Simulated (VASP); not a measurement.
# LaBi (Fm-3m) in VASP: single point with PBEsol

Aim: the single point of LaBi with PBEsol.

Program: VASP 6.6.1. These are calculated values, not measurements. Logs are shortened: lines on timing, memory, paths and dates and some standing lists are left out, and cuts for length are marked.

### 1 The cell of the first run

The structure is cubic, space group Fm-3m (No. 225). The conventional cell has a = 6.502 Å, b = 6.502 Å, c = 6.502 Å, α = 90.00°, β = 90.00°, γ = 90.00°. La (site symmetry m-3m) has 6 Bi at 3.25 Å within 4.3 Å. Within 4.3 Å of Bi (site symmetry m-3m) lie 6 La at 3.25 Å.

### 2 Single point, PBEsol

Input file INCAR:

```
ALGO = Normal ; EDIFF = 1E-6
ENCUT = 500 ; GGA = PS
GGA_COMPAT = F ; ISIF = 2
ISMEAR = 0 ; LASPH = T
LCHARG = F ; LMAXMIX = 6
LREAL = F ; LWAVE = F
NBANDS = 20 ; NELM = 200
PREC = Accurate ; SIGMA = 0.0411
```

Input file KPOINTS:

```
k-points
0
Gamma
  9 9 9
```

Input file POSCAR:

```
LaBi
1.0
    0.0000000000      3.2508130000      3.2508130000
    3.2508130000      0.0000000000      3.2508130000
    3.2508130000      3.2508130000      0.0000000000
La Bi
1 1
Direct
    0.0000000000      0.0000000000      0.0000000000
    0.5000000000      0.5000000000      0.5000000000
```

Potentials or basis: VASP PAW PBE potentials, release 64 (La, Bi_d).

Launch:

```console
cat potpaw_PBE.64/La/POTCAR potpaw_PBE.64/Bi_d/POTCAR > POTCAR
mpirun -np 1 vasp_std > vasp.out
```

OUTCAR:

```text
EDIFF = 1E-6
   ENCUT = 500
   GGA = PS
   ISIF = 2
   ISMEAR = 0
   LASPH = T
   LREAL = F
   NELM = 200
   PREC = Accurate

 ion  position               nearest neighbor table
   1  0.000  0.000  0.000-   2 3.25   2 3.25   2 3.25   2 3.25   2 3.25   2 3.25
   2  0.500  0.500  0.500-   1 3.25   1 3.25   1 3.25   1 3.25   1 3.25   1 3.25

  LATTYP: Found a face centered cubic cell.
 ALAT       =     6.5016260000

  Lattice vectors:

 A1 = (   0.0000000000,   3.2508130000,   3.2508130000)
 A2 = (   3.2508130000,   0.0000000000,   3.2508130000)
 A3 = (   3.2508130000,   3.2508130000,   0.0000000000)

Analysis of symmetry for initial positions (statically):
=====================================================================
 Subroutine PRICEL returns:
 Original cell was already a primitive cell.

 Routine SETGRP: Setting up the symmetry group for a
 face centered cubic supercell.

 Subroutine GETGRP returns: Found 48 space group operations
 (whereof 48 operations were pure point group operations)
 out of a pool of 48 trial point group operations.

The static configuration has the point symmetry O_h .

Analysis of symmetry for dynamics (positions and initial velocities):
=====================================================================
 Subroutine PRICEL returns:
 Original cell was already a primitive cell.

 Routine SETGRP: Setting up the symmetry group for a
 face centered cubic supercell.

 Subroutine GETGRP returns: Found 48 space group operations
 (whereof 48 operations were pure point group operations)
 out of a pool of 48 trial point group operations.

The dynamic configuration has the point symmetry O_h .

 Subroutine INISYM returns: Found 48 space group operations
 (whereof 48 operations are pure point group operations),
 and found     1 'primitive' translations

----------------------------------------------------------------------------------------

                                     Primitive cell

  volume of cell :      68.7078

  direct lattice vectors                    reciprocal lattice vectors
     0.000000000  3.250813000  3.250813000    -0.153807678  0.153807678  0.153807678
     3.250813000  0.000000000  3.250813000     0.153807678 -0.153807678  0.153807678
     3.250813000  3.250813000  0.000000000     0.153807678  0.153807678 -0.153807678

  length of vectors
     4.597343833  4.597343833  4.597343833     0.266402713  0.266402713  0.266402713

  position of ions in fractional coordinates (direct lattice)
[... 72 lines left out ...]
   ICHARG =      2    charge: 1-file 2-atom 10-const
   ISPIN  =      1    spin polarized calculation?
   LNONCOLLINEAR =      F non collinear calculations
   LSORBIT =      F    spin-orbit coupling
   LASPH  =      T    aspherical Exc in radial PAW
   ENCUT  =  500.0 eV  36.75 Ry    6.06 a.u.   8.38  8.38  8.38*2*pi/ulx,y,z
   NELM   =    200;   NELMIN=  2; NELMDL= -5     # of ELM steps
   EDIFF  = 0.1E-05   stopping-criterion for ELM
   LREAL  =      F    real-space projection
   EDIFFG = 0.1E-04   stopping-criterion for IOM
   NSW    =      0    number of steps for IOM
   IBRION =     -1    ionic relax: 0-MD 1-quasi-New 2-CG
   NFREE  =      0    steps in history (QN), initial steepest desc. (CG)
   ISIF   =      2    stress and relaxation
   ISYM   =      2    0-nonsym 1-usesym 2-fastsym
   POTIM  = 0.5000    time-step for ionic-motion
   TEBEG  =    0.0;   TEEND  =   0.0 temperature during run
   PSTRESS=    0.0 pullay stress
   NELECT =      26.0000    total number of electrons
   NUPDOWN=      -1.0000    fix difference up-down
   EMIN   =  10.00;   EMAX   =-10.00  energy-range for DOS
   EFERMI =   0.00;   METHOD = LEGACY
   ISMEAR =     0;   SIGMA  =   0.04  broadening in eV -4-tet -1-fermi 0-gaus
   EFERMI_NEDOS =   21; number of points for ismear=-14 and -15
   IALGO  =     38    algorithm
   IMIX   =      4    mixing-type and parameters
     AMIX     =   0.40;   BMIX     =  1.00
     AMIX_MAG =   1.60;   BMIX_MAG =  1.00
  volume/ion in A,a.u.               =      34.35       231.83
  Fermi-wavevector in a.u.,A,eV,Ry     =   1.184124  2.237670 19.077414  1.402150
  Thomas-Fermi vector in A             =   2.320345
   LORBIT       =      0    0 simple, 1 ext, 2 COOP (PROOUT), +10 PAW based schemes
   GGA     = PS    functional components
   LHFCALC =     F    Hartree Fock is set to
   AEXX    =    0.0000 exact exchange contribution
   IVDW    =     0    specifies the selected vdW correction
   LEPSILON=     F    determine dielectric tensor
   LRPA    =     F    only Hartree local field effects (RPA)
 non-spin polarized calculation
 Gauss-broadening in eV      SIGMA  =   0.04
  energy-cutoff  :      500.00
  volume of cell :       68.71
 maximum number of plane-waves:      1807
 NGX is ok and might be reduce to    36
   NGX = 17   NGY = 17   NGZ = 17

 number of electron      25.9999996 magnetization

 Free energy of the ion-electron system (eV)
  ---------------------------------------------------
  ext. energy  EPLUGINS =         0.00000000
  ---------------------------------------------------
  free energy    TOTEN  =       -11.77138241 eV

  energy without entropy =      -11.77101949  energy(sigma->0) =      -11.77120095

 E-fermi :   7.0705     XC(G=0):  -9.8534

 val. band max:        7.0211668882   @ k =   0.3333   0.3333   0.0000
 cond. band min:       7.0881156521   @ k =   0.1111   0.1111   0.0000
 fundamental gap:      0.0669487639
 Fermi energy:         7.0705150956

 k-point     1 :       0.0000    0.0000    0.0000
  band No.  band energies     occupation
      1     -25.5040      2.00000
      2     -14.5666      2.00000
      3     -14.5666      2.00000
      4     -14.5093      2.00000
      5     -14.5093      2.00000
      6     -14.5093      2.00000
[... 541 lines left out ...]
     19       9.3891      0.00000
     20       9.7891      0.00000

 [... further k-points ...]
[... 5 lines left out ...]
  --------------------------------------------------------------------------------------
  -------------------------------------------------------------------------------------
  Total        0.5551537      0.5551537      0.5551537      0.0000000      0.0000000     -0.0000000
  in kB       12.9454716     12.9454716     12.9454716      0.0000000      0.0000000     -0.0000000
  external PRESSURE =      12.9454716 kB  Pullay stress =       0.0000000 kB

 VOLUME and BASIS-vectors are now :
 -----------------------------------------------------------------------------
  energy-cutoff  :      500.00
  volume of cell :       68.71
      direct lattice vectors                 reciprocal lattice vectors
     0.000000000  3.250813000  3.250813000    -0.153807678  0.153807678  0.153807678
     3.250813000  0.000000000  3.250813000     0.153807678 -0.153807678  0.153807678
     3.250813000  3.250813000  0.000000000     0.153807678  0.153807678 -0.153807678

 POSITION                                       TOTAL-FORCE (eV/Angst)
 -----------------------------------------------------------------------------------
      0.00000      0.00000      0.00000        -0.000000      0.000000      0.000000
      3.25081      3.25081      3.25081         0.000000     -0.000000     -0.000000
 -----------------------------------------------------------------------------------
    total drift:                                0.000000      0.000000      0.000000

  FREE ENERGIE OF THE ION-ELECTRON SYSTEM (eV)
  ---------------------------------------------------
  free  energy   TOTEN  =       -11.7713824112 eV

  energy  without entropy=      -11.7710194913  energy(sigma->0) =      -11.77120095
```

OSZICAR:

```text
N       E                     dE             d eps       ncg     rms          rms(c)
DAV:   1     0.267392475557E+03    0.26739E+03   -0.11053E+04  1424   0.178E+03
DAV:   2     0.178259298890E+02   -0.24957E+03   -0.23854E+03  1736   0.340E+02
DAV:   3    -0.100762034484E+02   -0.27902E+02   -0.27282E+02  1756   0.157E+02
DAV:   4    -0.117912819731E+02   -0.17151E+01   -0.17097E+01  2644   0.349E+01
DAV:   5    -0.118511388796E+02   -0.59857E-01   -0.59824E-01  2108   0.479E+00    0.289E+00
DAV:   6    -0.117926787320E+02    0.58460E-01   -0.10628E-01  2720   0.269E+00    0.166E+00
DAV:   7    -0.117687216889E+02    0.23957E-01   -0.65231E-02  2220   0.251E+00    0.363E-01
DAV:   8    -0.117701034222E+02   -0.13817E-02   -0.47744E-03  2488   0.439E-01    0.191E-01
DAV:   9    -0.117710469429E+02   -0.94352E-03   -0.34584E-03  2132   0.368E-01    0.572E-02
DAV:  10    -0.117712639673E+02   -0.21702E-03   -0.79475E-04  2772   0.132E-01    0.449E-02
DAV:  11    -0.117713593335E+02   -0.95366E-04   -0.30469E-04  2056   0.838E-02    0.183E-02
DAV:  12    -0.117713825443E+02   -0.23211E-04   -0.23506E-04  2632   0.655E-02    0.514E-03
DAV:  13    -0.117713824112E+02    0.13313E-06   -0.60544E-06  2024   0.138E-02
   1 F= -.11771382E+02 E0= -.11771201E+02  d E =-.362920E-03
```

It took 84 s on 1 thread of Intel Xeon (Emerald Rapids), shared host; peak memory 0.24 GiB.

Results:

```yaml
Free_energy: -11.7714 eV
Pressure: 1.3 GPa
Band_gap_on_the_k_mesh: zero (bands 13 and 14 overlap by 0.56 eV)
```

Caveat: the PAW data sets were made with another functional, which shifts forces and pressure a little; spin-orbit coupling is left out, which moves the levels of the heavy elements.

The gap in the log of VASP goes by the Fermi energy; the results here count the filled bands.